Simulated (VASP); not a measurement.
Crystal: Mn2C.

```
Mn C
1.0
     3.77636    0.00000    0.00000
     0.00000    3.77636    0.00000
     0.00000    0.00000    2.48770
Mn C
2 1
Direct
  0.00000 0.50000 0.50000
  0.50000 0.00000 0.50000
  0.00000 0.00000 0.00000
```

The cell was built by a generator and needn't be a form met in nature.

```yaml
Program: VASP 6.6.1
Task: relaxation of cell and atoms
Functional: PBE
Potentials_or_basis: VASP PAW PBE potentials, release 64 (Mn_pv, C)
Cutoff: 520 eV
k_mesh: 6 × 6 × 8
Occupations: gaussian, width 0.15 eV
Spin: collinear spin, ferromagnetic start
Starting_moments: "[4.0, 4.0, 0.0] μB"
```

At the start: pressure -25.2 GPa; volume 11.83 Å³/atom.

Q: Where does the relaxation end?

A: Over 10 steps the energy falls by 293.1 meV/atom and the volume is 9.93 Å³/atom (-16.0 %); space group P4/mmm (No. 123, to 0.05 Å); moment 4.23 μB per cell.

The path:
```
step  energy change (eV)  largest force (eV/Å)  pressure (GPa)  volume (Å³)
   1              0.0000                0.0000          -25.20        35.48
   2             -0.5736                0.0000           33.37        26.61
   3             -0.8385                0.0000            4.92        29.28
   4             -0.8740                0.0000            0.10        29.96
   5             -0.8796                0.0000            1.15        29.77
   6             -0.8796                0.0000            1.39        29.78
   7             -0.8782                0.0000            0.26        29.87
   8             -0.8795                0.0000            0.73        29.81
   9             -0.8796                0.0000            0.02        29.79
  10             -0.8794                0.0000            0.32        29.80
```

Final structure:
```yaml
crystal:
  lattice:
    - [3.42607, 0.00000, 0.00000]
    - [0.00000, 3.42607, 0.00000]
    - [0.00000, 0.00000, 2.53872]
  atoms:
    - { symbol: Mn, position: [0.00000, 0.50000, 0.50000] }
    - { symbol: Mn, position: [0.50000, 0.00000, 0.50000] }
    - { symbol: C, position: [0.00000, 0.00000, 0.00000] }
```

Caveat: the volume moved by over 15 % at a fixed basis, so the end points are rough; the relaxation stopped at a loose force limit of 0.08 eV/Å, so its end isn't a converged minimum.

The PBE cell relaxation behind this (3 atoms in its input) took 2.1 min of wall time on one MPI rank of Intel Xeon Platinum 8488C (Sapphire Rapids). The command was `mpirun -np 1 vasp_std > vasp.out`. The host was shared with other jobs, which can slow a run.
